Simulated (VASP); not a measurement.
OSZICAR of a VASP run on Mg2Sn (antifluorite):

**OSZICAR**
```
       N       E                     dE             d eps       ncg     rms          rms(c)
DAV:   1     0.787214967018E+02    0.78721E+02   -0.74238E+03   260   0.113E+03
DAV:   2    -0.208949668377E+01   -0.80811E+02   -0.79651E+02   265   0.272E+02
DAV:   3    -0.752327299995E+01   -0.54338E+01   -0.54152E+01   330   0.751E+01
DAV:   4    -0.766266237169E+01   -0.13939E+00   -0.13937E+00   327   0.133E+01
DAV:   5    -0.766672546698E+01   -0.40631E-02   -0.40631E-02   354   0.186E+00    0.316E+00
DAV:   6    -0.740606162724E+01    0.26066E+00   -0.30327E-01   315   0.240E+00    0.178E+00
DAV:   7    -0.733746821899E+01    0.68593E-01   -0.24795E-01   315   0.319E+00    0.490E-01
DAV:   8    -0.733924380616E+01   -0.17756E-02   -0.17516E-02   310   0.181E+00    0.164E-01
DAV:   9    -0.733946543877E+01   -0.22163E-03   -0.14605E-03   325   0.547E-01    0.353E-02
DAV:  10    -0.733948039575E+01   -0.14957E-04   -0.11562E-04   293   0.867E-02    0.151E-02
DAV:  11    -0.733950124188E+01   -0.20846E-04   -0.48232E-05   285   0.566E-02    0.801E-03
DAV:  12    -0.733950133227E+01   -0.90391E-07   -0.74439E-07   259   0.960E-03
   1 F= -.73395013E+01 E0= -.73395013E+01  d E =0.000000E+00
```

Task: Which electronic solver shows in the log?

Result: It is blocked Davidson (ALGO = Normal, or the opening steps of other solvers). The INCAR had ALGO = Normal.

Task: Can the final energy be trusted as converged?

Result: The calculation finished and met its thresholds. It stopped with EDIFF = 1E-6, NELM = 100 (PBE GGA, plane waves, VASP's PBE PAW potentials (set 64)).

The compound is Mg2Sn in the antifluorite structure. The cell was not relaxed at this level. The k-mesh is coarse (spacing up to 0.32 per Å, 2π included), so the numbers may not be converged in it. The run is one of a series of settings (ISMEAR = -4, SIGMA removed against the base run), some of them coarse on purpose.
